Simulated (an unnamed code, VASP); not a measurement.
# Sr6Zr5O16 (SrZrO3 (001), SrO faces, 5 units) in two plane-wave programs

Aim: how closely do two programs agree when they are given the same cell, functional and k mesh? The structure shown is the end of the VASP relaxation below.

Calculated with the unnamed code; plane waves, with VASP 6.6.1 beside it; single point at PBEsol.

## (1) The structure

The cell holds 27 atoms: 6 Sr, 16 O and 5 Zr. Cell: a = 4.100 Å, b = 4.100 Å, c = 38.500 Å, α = 90.0°, β = 90.0°, γ = 90.0°. It derives from SrZrO3 (perovskite SrZrO3). Vacuum lies along c.

## (2) VASP: relaxation, PBEsol

This run makes the geometry at which the two programs are then compared.

Lines of VASP's logs that name or quote its potential files are left out.

INCAR reads:

```
SYSTEM = Sr6Zr5O16
PREC = Normal
ENCUT = 400
EDIFF = 1E-05
NELM = 120
ISMEAR = 0
SIGMA = 0.05
LREAL = Auto
ALGO = Fast
GGA = PS
LORBIT = 11
LWAVE = .FALSE.
LCHARG = .FALSE.
NCORE = 4
IBRION = 2
NSW = 40
ISIF = 2
EDIFFG = -0.03
POTIM = 0.4
MAXMIX = 40
IDIPOL = 3
LDIPOL = .TRUE.
DIPOL = 0.5 0.5 0.5
```

POSCAR reads:

```
Sr6Zr5O16
1.0
    4.1000000000      0.0000000000      0.0000000000
    0.0000000000      4.1000000000      0.0000000000
    0.0000000000      0.0000000000     38.5000000000
Sr O Zr
6 16 5
Direct
    0.0000000000      0.0000000000      0.2337662338
    0.0000000000      0.0000000000      0.3402597403
    0.0000000000      0.0000000000      0.4467532468
    0.0000000000      0.0000000000      0.5532467532
    0.0000000000      0.0000000000      0.6597402597
    0.0000000000      0.0000000000      0.7662337662
    0.5000000000      0.5000000000      0.2337662338
    0.0000000000      0.5000000000      0.2870129870
    0.5000000000      0.0000000000      0.2870129870
    0.5000000000      0.5000000000      0.3402597403
    0.0000000000      0.5000000000      0.3935064935
    0.5000000000      0.0000000000      0.3935064935
    0.5000000000      0.5000000000      0.4467532468
    0.0000000000      0.5000000000      0.5000000000
    0.5000000000      0.0000000000      0.5000000000
    0.5000000000      0.5000000000      0.5532467532
    0.0000000000      0.5000000000      0.6064935065
    0.5000000000      0.0000000000      0.6064935065
    0.5000000000      0.5000000000      0.6597402597
    0.0000000000      0.5000000000      0.7129870130
    0.5000000000      0.0000000000      0.7129870130
    0.5000000000      0.5000000000      0.7662337662
    0.5000000000      0.5000000000      0.2870129870
    0.5000000000      0.5000000000      0.3935064935
    0.5000000000      0.5000000000      0.5000000000
    0.5000000000      0.5000000000      0.6064935065
    0.5000000000      0.5000000000      0.7129870130
```

KPOINTS reads:

```
Automatic mesh
0
Gamma
6 6 1
0 0 0
```

Potentials, in the order of the species: Sr_sv, O and Zr_sv (PBE family, release 64).

Started as:

```sh
$ mpirun -np 4 vasp_std
```

Numbers of over 12 decimals in the logs are rounded to 6 here.

What it wrote:

```text
[banner, memory and clock lines left out]
running    4 mpi-ranks, on    1 nodes
 distrk:  each k-point on    4 cores,    1 groups
 distr:  one band on    4 cores,    1 groups

 POSCAR found type information on POSCAR SrO Zr
 POSCAR found :  3 types and      27 ions
|                                                                             |
|               ----> ADVICE to this user running VASP <----                  |
|                                                                             |
|     You enforced a specific xc type in the INCAR file but a different       |
|     [... a line on the potential file left out ...]
|     I HOPE YOU KNOW WHAT YOU ARE DOING!                                     |
|                                                                             |

 LDA part: xc-table for (Slater+PW92), standard interpolation
 POSCAR, INCAR and KPOINTS ok, starting setup
 FFT: planning ... GRIDC
 FFT: planning ... GRID_SOFT
 FFT: planning ... GRID
 WAVECAR not read
 entering main loop
       N       E                     dE             d eps       ncg     rms          rms(c)
DAV:   1     0.189445114908E+04    0.18945E+04   -0.10004E+05  2844   0.128E+03
DAV:   2    -0.528629178217E+02   -0.19473E+04   -0.19023E+04  3198   0.389E+02
DAV:   3    -0.244761033887E+03   -0.19190E+03   -0.19089E+03  3255   0.113E+02
DAV:   4    -0.261546570351E+03   -0.16786E+02   -0.16765E+02  4584   0.287E+01
DAV:   5    -0.263511780285E+03   -0.19652E+01   -0.19650E+01  4072   0.576E+00    0.770E+01
RMM:   6    -0.225861824711E+03    0.37650E+02   -0.17861E+02  2596   0.288E+01    0.377E+01
RMM:   7    -0.226787867555E+03   -0.92604E+00   -0.32574E+01  3432   0.973E+00    0.225E+01
RMM:   8    -0.226234211217E+03    0.55366E+00   -0.58834E+00  3234   0.594E+00    0.413E+00
RMM:   9    -0.226204531972E+03    0.29679E-01   -0.22243E+00  3699   0.293E+00    0.219E+00
WARNING in EDDRMM: call to ZHEGV failed, returncode =   8  4     99
RMM:  10    -0.226209066960E+03   -0.45350E-02   -0.56750E-01  3989   0.154E+00    0.128E+00
RMM:  11    -0.226204326108E+03    0.47409E-02   -0.28470E-01  3899   0.117E+00    0.692E-01
RMM:  12    -0.226214634713E+03   -0.10309E-01   -0.12887E-01  4246   0.760E-01    0.339E-01
RMM:  13    -0.226220086203E+03   -0.54515E-02   -0.78642E-02  4220   0.587E-01    0.214E-01
RMM:  14    -0.226225672183E+03   -0.55860E-02   -0.57763E-02  4193   0.521E-01    0.114E-01
RMM:  15    -0.226229575214E+03   -0.39030E-02   -0.39072E-02  4265   0.406E-01    0.775E-02
RMM:  16    -0.226234569364E+03   -0.49941E-02   -0.30157E-02  4239   0.366E-01    0.734E-02
RMM:  17    -0.226237235875E+03   -0.26665E-02   -0.24725E-02  4152   0.317E-01    0.279E-02
RMM:  18    -0.226239401109E+03   -0.21652E-02   -0.19322E-02  3860   0.285E-01    0.254E-02
WARNING in EDDRMM: call to ZHEGV failed, returncode =   6  3     58
RMM:  19    -0.226240904987E+03   -0.15039E-02   -0.17331E-02  3690   0.262E-01    0.293E-02
WARNING in EDDRMM: call to ZHEGV failed, returncode =   6  3     36
WARNING in EDDRMM: call to ZHEGV failed, returncode =   8  4     59
RMM:  20    -0.226242083776E+03   -0.11788E-02   -0.14352E-02  3579   0.246E-01    0.260E-02
WARNING in EDDRMM: call to ZHEGV failed, returncode =   8  4     44
WARNING in EDDRMM: call to ZHEGV failed, returncode =   6  3     66
RMM:  21    -0.226243146584E+03   -0.10628E-02   -0.13643E-02  3545   0.235E-01    0.112E-02
RMM:  22    -0.226243910031E+03   -0.76345E-03   -0.11661E-02  3132   0.221E-01    0.121E-02
RMM:  23    -0.226244675833E+03   -0.76580E-03   -0.11363E-02  2981   0.211E-01    0.758E-03
RMM:  24    -0.226245301021E+03   -0.62519E-03   -0.99421E-03  2833   0.203E-01    0.588E-03
WARNING in EDDRMM: call to ZHEGV failed, returncode =   6  3     88
RMM:  25    -0.226245913836E+03   -0.61281E-03   -0.98386E-03  2760   0.196E-01    0.591E-03
RMM:  26    -0.226246422137E+03   -0.50830E-03   -0.87381E-03  2661   0.190E-01    0.624E-03
RMM:  27    -0.226246926787E+03   -0.50465E-03   -0.87606E-03  2422   0.184E-01    0.129E-02
RMM:  28    -0.226247361300E+03   -0.43451E-03   -0.77948E-03  2626   0.180E-01    0.851E-03
WARNING in EDDRMM: call to ZHEGV failed, returncode =   6  3     59
RMM:  29    -0.226247803896E+03   -0.44260E-03   -0.79251E-03  2320   0.175E-01    0.106E-02
RMM:  30    -0.226248171919E+03   -0.36802E-03   -0.71142E-03  2233   0.170E-01    0.130E-02
RMM:  31    -0.226248558738E+03   -0.38682E-03   -0.72568E-03  2091   0.166E-01    0.171E-02
RMM:  32    -0.226248884440E+03   -0.32570E-03   -0.65630E-03  2244   0.163E-01    0.178E-02
RMM:  33    -0.226249227823E+03   -0.34338E-03   -0.66985E-03  2177   0.160E-01    0.193E-02
RMM:  34    -0.226249518714E+03   -0.29089E-03   -0.61148E-03  1920   0.156E-01    0.222E-02
RMM:  35    -0.226249827006E+03   -0.30829E-03   -0.62435E-03  1893   0.154E-01    0.245E-02
[...]
DAV:   1    -0.226837043479E+03    0.73382E-03   -0.11040E+00  2651   0.330E+00    0.215E-01
RMM:   2    -0.226837625100E+03   -0.58162E-03   -0.20413E-02  2609   0.442E-01    0.152E-01
RMM:   3    -0.226838081314E+03   -0.45621E-03   -0.22806E-03  3095   0.132E-01    0.988E-02
WARNING in EDDRMM: call to ZHEGV failed, returncode =   8  4     73
RMM:   4    -0.226838217322E+03   -0.13601E-03   -0.67856E-04  3474   0.615E-02    0.585E-02
WARNING in EDDRMM: call to ZHEGV failed, returncode =   6  3     69
RMM:   5    -0.226838329734E+03   -0.11241E-03   -0.32298E-04  3431   0.369E-02    0.454E-02
RMM:   6    -0.226838560624E+03   -0.23089E-03   -0.12224E-04  2802   0.211E-02    0.387E-02
RMM:   7    -0.226838662084E+03   -0.10146E-03   -0.96648E-05  2680   0.176E-02    0.250E-02
RMM:   8    -0.226838670063E+03   -0.79791E-05   -0.46592E-05  2006   0.127E-02
  26 F= -.22683867E+03 E0= -.22683867E+03  d E =-.884160E-03
[...]
WARNING in EDDRMM: call to ZHEGV failed, returncode =   8  4     71
[...]
WARNING in EDDRMM: call to ZHEGV failed, returncode =   8  4     31
[...]
WARNING in EDDRMM: call to ZHEGV failed, returncode =   6  3     97
[... from here on, the cycles between the ionic steps are left out ...]
  27 F= -.22683894E+03 E0= -.22683894E+03  d E =-.115440E-02
  28 F= -.22683921E+03 E0= -.22683921E+03  d E =-.142281E-02
  29 F= -.22683920E+03 E0= -.22683920E+03  d E =-.141671E-02
  30 F= -.22683921E+03 E0= -.22683921E+03  d E =-.142527E-02
[...]
WARNING in EDDRMM: call to ZHEGV failed, returncode =   8  4     63
  31 F= -.22683961E+03 E0= -.22683961E+03  d E =-.399016E-03
[...]
WARNING in EDDRMM: call to ZHEGV failed, returncode =   6  3     68
WARNING in EDDRMM: call to ZHEGV failed, returncode =   6  3     85
  32 F= -.22683978E+03 E0= -.22683978E+03  d E =-.571876E-03
[...]
WARNING in EDDRMM: call to ZHEGV failed, returncode =   6  3     78
  33 F= -.22683967E+03 E0= -.22683967E+03  d E =0.114122E-03
  34 F= -.22683971E+03 E0= -.22683971E+03  d E =0.687499E-04
  35 F= -.22683972E+03 E0= -.22683972E+03  d E =0.587406E-04
 curvature:  -1.04 expect dE=-0.294E-03 dE for cont linesearch -0.428E-06
 trial: gam= 0.09794 g(F)=  0.281E-03 g(S)=  0.000E+00 ort =-0.486E-04 (trialstep = 0.383E+00)
 search vector abs. value=  0.327E-03
 bond charge predicted
       N       E                     dE             d eps       ncg     rms          rms(c)
DAV:   1    -0.226839805994E+03   -0.89342E-04   -0.86435E-03  2758   0.294E-01    0.267E-02
RMM:   2    -0.226839811654E+03   -0.56595E-05   -0.20644E-04  2546   0.422E-02    0.142E-02
RMM:   3    -0.226839823513E+03   -0.11859E-04   -0.63238E-05  2345   0.161E-02    0.158E-02
RMM:   4    -0.226839817249E+03    0.62638E-05   -0.66433E-06  1476   0.603E-03
  36 F= -.22683982E+03 E0= -.22683982E+03  d E =-.929432E-04
 trial-energy change:   -0.000093  1 .order   -0.000091   -0.000106   -0.000077
 step:   1.3782(harm=  1.3782)  dis= 0.00171  next Energy=  -226.839915 (dE=-0.191E-03)
 reached required accuracy - stopping structural energy minimisation
```

Parts of OUTCAR (step 2):

```text
ion  position               nearest neighbor table
   1  0.000  0.000  0.234-   8 2.90   9 2.90   8 2.90   9 2.90   7 2.90   7 2.90   7 2.90   7 2.90
                            23 3.55  23 3.55  23 3.55  23 3.55   2 4.10
   2  0.000  0.000  0.340-  11 2.90  12 2.90  11 2.90  12 2.90  10 2.90  10 2.90  10 2.90  10 2.90
                             9 2.90   8 2.90   9 2.90   8 2.90  24 3.55  24 3.55  24 3.55  24 3.55
   3  0.000  0.000  0.447-  14 2.90  15 2.90  14 2.90  15 2.90  13 2.90  13 2.90  13 2.90  13 2.90
                            12 2.90  11 2.90  12 2.90  11 2.90  25 3.55  25 3.55  25 3.55  25 3.55
   4  0.000  0.000  0.553-  14 2.90  15 2.90  14 2.90  15 2.90  16 2.90  16 2.90  16 2.90  16 2.90
                            17 2.90  18 2.90  18 2.90  17 2.90  25 3.55  25 3.55  25 3.55  25 3.55
   5  0.000  0.000  0.660-  17 2.90  18 2.90  17 2.90  18 2.90  19 2.90  19 2.90  19 2.90  19 2.90
                            20 2.90  21 2.90  21 2.90  20 2.90  26 3.55  26 3.55  26 3.55  26 3.55
   6  0.000  0.000  0.766-  20 2.90  21 2.90  20 2.90  21 2.90  22 2.90  22 2.90  22 2.90  22 2.90
                            27 3.55  27 3.55  27 3.55  27 3.55   5 4.10
   7  0.500  0.500  0.234-  23 2.05   1 2.90   1 2.90   1 2.90   1 2.90
   8  0.000  0.500  0.287-  23 2.05  23 2.05   1 2.90   1 2.90   2 2.90   2 2.90
   9  0.500  0.000  0.287-  23 2.05  23 2.05   1 2.90   1 2.90   2 2.90   2 2.90
  10  0.500  0.500  0.340-  24 2.05  23 2.05   2 2.90   2 2.90   2 2.90   2 2.90
  11  0.000  0.500  0.394-  24 2.05  24 2.05   2 2.90   2 2.90   3 2.90   3 2.90
  12  0.500  0.000  0.394-  24 2.05  24 2.05   2 2.90   2 2.90   3 2.90   3 2.90
  13  0.500  0.500  0.447-  25 2.05  24 2.05   3 2.90   3 2.90   3 2.90   3 2.90
  14  0.000  0.500  0.500-  25 2.05  25 2.05   3 2.90   3 2.90   4 2.90   4 2.90
  15  0.500  0.000  0.500-  25 2.05  25 2.05   3 2.90   4 2.90   3 2.90   4 2.90
  16  0.500  0.500  0.553-  25 2.05  26 2.05   4 2.90   4 2.90   4 2.90   4 2.90
  17  0.000  0.500  0.606-  26 2.05  26 2.05   5 2.90   5 2.90   4 2.90   4 2.90
  18  0.500  0.000  0.606-  26 2.05  26 2.05   5 2.90   5 2.90   4 2.90   4 2.90
  19  0.500  0.500  0.660-  26 2.05  27 2.05   5 2.90   5 2.90   5 2.90   5 2.90
  20  0.000  0.500  0.713-  27 2.05  27 2.05   6 2.90   6 2.90   5 2.90   5 2.90
  21  0.500  0.000  0.713-  27 2.05  27 2.05   6 2.90   6 2.90   5 2.90   5 2.90
  22  0.500  0.500  0.766-  27 2.05   6 2.90   6 2.90   6 2.90   6 2.90
  23  0.500  0.500  0.287-   7 2.05   8 2.05   9 2.05   9 2.05   8 2.05  10 2.05   1 3.55   1 3.55
                             1 3.55   1 3.55   2 3.55   2 3.55   2 3.55   2 3.55
  24  0.500  0.500  0.394-  10 2.05  11 2.05  12 2.05  12 2.05  11 2.05  13 2.05   2 3.55   2 3.55
                             2 3.55   2 3.55   3 3.55   3 3.55   3 3.55   3 3.55
  25  0.500  0.500  0.500-  13 2.05  16 2.05  15 2.05  14 2.05  15 2.05  14 2.05   3 3.55   4 3.55
                             3 3.55   3 3.55   4 3.55   4 3.55   3 3.55   4 3.55
  26  0.500  0.500  0.606-  19 2.05  18 2.05  17 2.05  18 2.05  17 2.05  16 2.05   5 3.55   5 3.55
                             5 3.55   5 3.55   4 3.55   4 3.55   4 3.55   4 3.55
  27  0.500  0.500  0.713-  22 2.05  21 2.05  20 2.05  21 2.05  20 2.05  19 2.05   6 3.55   6 3.55
                             6 3.55   6 3.55   5 3.55   5 3.55   5 3.55   5 3.55

  LATTYP: Found a simple tetragonal cell.
 ALAT       =     4.1000000000
 C/A-ratio  =     9.3902439024

 Subroutine GETGRP returns: Found 16 space group operations
 (whereof 16 operations were pure point group operations)

The static configuration has the point symmetry D_4h.

 Found     10 irreducible k-points:

   k-points           NKPTS =     10   k-points in BZ     NKDIM =     10   number of bands    NBANDS=    129

   dimension x,y,z NGX =    20 NGY =   20 NGZ =  192
   dimension x,y,z NGXF=    40 NGYF=   40 NGZF=  384

   ENCUT  =  400.0 eV  29.40 Ry    5.42 a.u.   6.69  6.69 62.78*2*pi/ulx,y,z

   NELECT =     216.0000    total number of electrons

 k-points in reciprocal lattice and weights: Automatic mesh
   0.00000000  0.00000000  0.00000000       0.028
   0.16666667  0.00000000  0.00000000       0.111
   0.33333333  0.00000000  0.00000000       0.111
   0.50000000  0.00000000  0.00000000       0.056
   0.16666667  0.16666667  0.00000000       0.111
   0.33333333  0.16666667  0.00000000       0.222
   0.50000000  0.16666667  0.00000000       0.111
   0.33333333  0.33333333  0.00000000       0.111
   0.50000000  0.33333333  0.00000000       0.111
   0.50000000  0.50000000  0.00000000       0.028

 dipolmoment           0.000000      0.000000     -0.000000 electrons x Angstroem

 average (electrostatic) potential at core
       1 -39.0788       2 -38.8120       3 -38.8360       4 -38.8360       5 -38.8120
       6 -39.0788       7 -72.1706       8 -73.1404       9 -73.1404      10 -72.7468
      11 -72.9888      12 -72.9888      13 -72.8991      14 -72.9776      15 -72.9776
      16 -72.8991      17 -72.9888      18 -72.9888      19 -72.7468      20 -73.1404
      21 -73.1404      22 -72.1706      23 -80.8477      24 -80.9618      25 -80.9878
      26 -80.9618      27 -80.8477

 E-fermi :   0.4277

 k-point     1 :       0.0000    0.0000    0.0000
  band No.  band energies     occupation
    ...
    104      -0.0928      2.00000
    105      -0.0597      2.00000
    106      -0.0421      2.00000
    107      -0.0421      2.00000
    108       0.1108      2.00000
    109       3.4760      0.00000
    110       3.4851      0.00000
    111       3.6323      0.00000
    112       3.7376      0.00000
    113       3.7376      0.00000
    ...

 k-point     2 :       0.1667    0.0000    0.0000
  band No.  band energies     occupation
    ...
    104      -0.2460      2.00000
    105      -0.1513      2.00000
    106      -0.0928      2.00000
    107       0.0204      2.00000
    108       0.1414      2.00000
    109       3.8391      0.00000
    110       4.0308      0.00000
    111       4.0330      0.00000
    112       4.1153      0.00000
    113       4.1217      0.00000
    ...

 k-point     3 :       0.3333    0.0000    0.0000
  band No.  band energies     occupation
    ...
    104      -0.1537      2.00000
    105      -0.0781      2.00000
    106      -0.0064      2.00000
    107       0.0672      2.00000
    108       0.1383      2.00000
    109       4.0766      0.00000
    110       4.5477      0.00000
    111       4.6888      0.00000
    112       4.6921      0.00000
    113       5.0780      0.00000
    ...

  Total       -6.1401128     -6.1401128     -9.9972930      0.0000000     -0.0000000      0.0000000
  in kB      -15.2005215    -15.2005215    -24.7493936      0.0000000     -0.0000000      0.0000000
  external PRESSURE =     -18.3834788 kB  Pullay stress =       0.0000000 kB

  energy-cutoff  :      400.00
  volume of cell :      647.18
      direct lattice vectors                 reciprocal lattice vectors
     4.100000000  0.000000000  0.000000000     0.243902439  0.000000000  0.000000000
     0.000000000  4.100000000  0.000000000     0.000000000  0.243902439  0.000000000
     0.000000000  0.000000000 38.500000000     0.000000000  0.000000000  0.025974026

 POSITION                                       TOTAL-FORCE (eV/Angst)
 -----------------------------------------------------------------------------------
      0.00000      0.00000      9.17192         0.000000      0.000000     -0.023720
      0.00000      0.00000     13.08830         0.000000      0.000000      0.010829
      0.00000      0.00000     17.18326         0.000000      0.000000      0.007741
      0.00000      0.00000     21.31674        -0.000000      0.000000     -0.007741
      0.00000      0.00000     25.41170        -0.000000     -0.000000     -0.010829
      0.00000      0.00000     29.32808        -0.000000      0.000000      0.023720
      2.05000      2.05000      8.86936         0.000000     -0.000000      0.013357
      0.00000      2.05000     10.95388        -0.000000     -0.000000     -0.000771
      2.05000      0.00000     10.95388         0.000000     -0.000000     -0.000771
      2.05000      2.05000     13.02639         0.000000     -0.000000      0.016275
      0.00000      2.05000     15.09429        -0.000000      0.000000      0.022500
      2.05000      0.00000     15.09429        -0.000000      0.000000      0.022500
      2.05000      2.05000     17.17495        -0.000000     -0.000000     -0.016509
      0.00000      2.05000     19.25000        -0.000000     -0.000000     -0.000000
      2.05000      0.00000     19.25000        -0.000000     -0.000000     -0.000000
      2.05000      2.05000     21.32505         0.000000     -0.000000      0.016509
      0.00000      2.05000     23.40571         0.000000      0.000000     -0.022500
      2.05000      0.00000     23.40571         0.000000     -0.000000     -0.022500
      2.05000      2.05000     25.47361        -0.000000     -0.000000     -0.016275
      0.00000      2.05000     27.54612        -0.000000      0.000000      0.000771
      2.05000      0.00000     27.54612        -0.000000     -0.000000      0.000771
      2.05000      2.05000     29.63064        -0.000000      0.000000     -0.013357
      2.05000      2.05000     10.89947         0.000000     -0.000000     -0.026649
      2.05000      2.05000     15.08983         0.000000      0.000000     -0.013585
      2.05000      2.05000     19.25000        -0.000000     -0.000000     -0.000000
      2.05000      2.05000     23.41017        -0.000000      0.000000      0.013585
      2.05000      2.05000     27.60053         0.000000      0.000000      0.026649
 -----------------------------------------------------------------------------------
    total drift:                                0.000000      0.000000     -0.000001

  FREE ENERGIE OF THE ION-ELECTRON SYSTEM (eV)
  ---------------------------------------------------
  free  energy   TOTEN  =      -226.8398172490 eV

  energy  without entropy=     -226.8398172490  energy(sigma->0) =     -226.83981725

 reached required accuracy - stopping structural energy minimisation

 vacuum level on the upper side and lower side of the slab         4.811         4.811

 total charge
# of ion       s       p       d       tot
------------------------------------------
    1        1.996   5.733   0.181   7.911
    2        1.993   5.734   0.163   7.890
    3        1.992   5.734   0.162   7.888
    4        1.992   5.734   0.162   7.888
    5        1.993   5.734   0.163   7.890
    6        1.996   5.733   0.181   7.911
    7        1.581   3.391   0.000   4.972
    8        1.585   3.510   0.000   5.095
    9        1.585   3.510   0.000   5.095
   10        1.582   3.480   0.000   5.062
   11        1.585   3.501   0.000   5.086
   12        1.585   3.501   0.000   5.086
   13        1.583   3.486   0.000   5.069
   14        1.585   3.500   0.000   5.085
   15        1.585   3.500   0.000   5.085
   16        1.583   3.486   0.000   5.069
   17        1.585   3.501   0.000   5.086
   18        1.585   3.501   0.000   5.086
   19        1.582   3.480   0.000   5.062
   20        1.585   3.510   0.000   5.095
   21        1.585   3.510   0.000   5.095
   22        1.581   3.391   0.000   4.972
   23        2.220   6.110   1.547   9.877
   24        2.217   6.110   1.516   9.843
   25        2.217   6.110   1.512   9.838
   26        2.217   6.110   1.516   9.843
   27        2.220   6.110   1.547   9.877
--------------------------------------------------
tot         48.397 120.708   8.650 177.755

[... 3 further parts left out ...]
```

(Continued in part 2 of 2.)

[Lines on the potential files, build, host, timing and source positions are cut from VASP's logs without a mark.]

[Logs are printed without paths, hosts, clocks, repeated set-up lines and the standing remarks that a program may print on its own settings, such as how far it seeks lower states.]

[Hosts, paths, dates, database ids (printed as entryN), source tags and the programs' standing remarks are cut or masked in the printed files.]
